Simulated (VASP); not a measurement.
Here is the system:

```xyz
2
Lattice="0.0000 2.7314 2.7314 2.7314 0.0000 2.7314 2.7314 2.7314 0.0000" Properties=species:S:1:pos:R:3 pbc="T T T"
K      0.0000     0.0000     0.0000
H      2.7314     2.7314     2.7314
```

All values below come from LDA (Ceperley-Alder, Perdew-Zunger), VASP's LDA PAW potentials (set 64) (plane waves; VASP). Numerical set-up: 400 eV cut-off, 11×11×11 Γ-centred mesh, Gaussian smearing of 0.010 eV, potentials K_sv H.

**Question.** Give the direction-averaged independent-particle dielectric function (no local fields, no excitons; a broadening of 0.1 eV leaves a tail below the gap, and fine structure carries the noise of the k-mesh).

**Answer.** 
| ħω (eV) | ε₁ | ε₂ |
|---|---|---|
| 0.00 | 3.16 | 0.00 |
| 0.30 | 3.17 | 0.00 |
| 0.70 | 3.20 | 0.01 |
| 1.10 | 3.25 | 0.02 |
| 1.50 | 3.35 | 0.03 |
| 1.90 | 3.49 | 0.05 |
| 2.30 | 3.72 | 0.07 |
| 2.70 | 4.13 | 0.15 |
| 3.00 | 4.83 | 0.47 |
| 3.40 | 4.32 | 1.01 |
| 3.80 | 3.16 | 2.61 |
| 4.20 | 3.55 | 2.36 |
| 4.60 | 2.11 | 3.95 |
| 5.00 | 2.33 | 2.46 |
| 5.40 | 1.96 | 3.09 |
| 5.80 | 0.83 | 3.46 |
| 6.10 | 0.00 | 2.33 |
| 6.50 | 0.70 | 0.97 |
| 6.90 | 1.46 | 0.93 |
| 7.30 | 2.34 | 1.28 |
| 7.70 | 1.60 | 2.66 |
| 8.10 | -0.02 | 1.70 |
| 8.50 | 0.05 | 0.97 |
| 8.90 | 0.93 | 0.61 |
| 9.20 | 1.17 | 0.58 |
| 9.60 | 1.18 | 1.12 |
| 10.00 | 0.73 | 1.06 |
| 10.40 | 0.95 | 0.81 |
| 10.80 | 1.06 | 0.91 |
| 11.20 | 0.68 | 0.97 |
| 11.60 | 0.66 | 0.65 |
| 12.00 | 0.77 | 0.40 |
ε₂ peaks at 3.2 eV (height 1.9), 3.7 eV (height 3.6), 4.5 eV (height 4.0), 5.7 eV (height 3.6), 7.9 eV (height 2.9); ε₁(0) averages 3.16, so the electronic refractive index below the gap tends to √3.16 = 1.78.

The structure comes from a computed database's KH entry (Fm-3m); how it stands against other phases isn't given here. It was relaxed first, which changed the volume by -11 %.
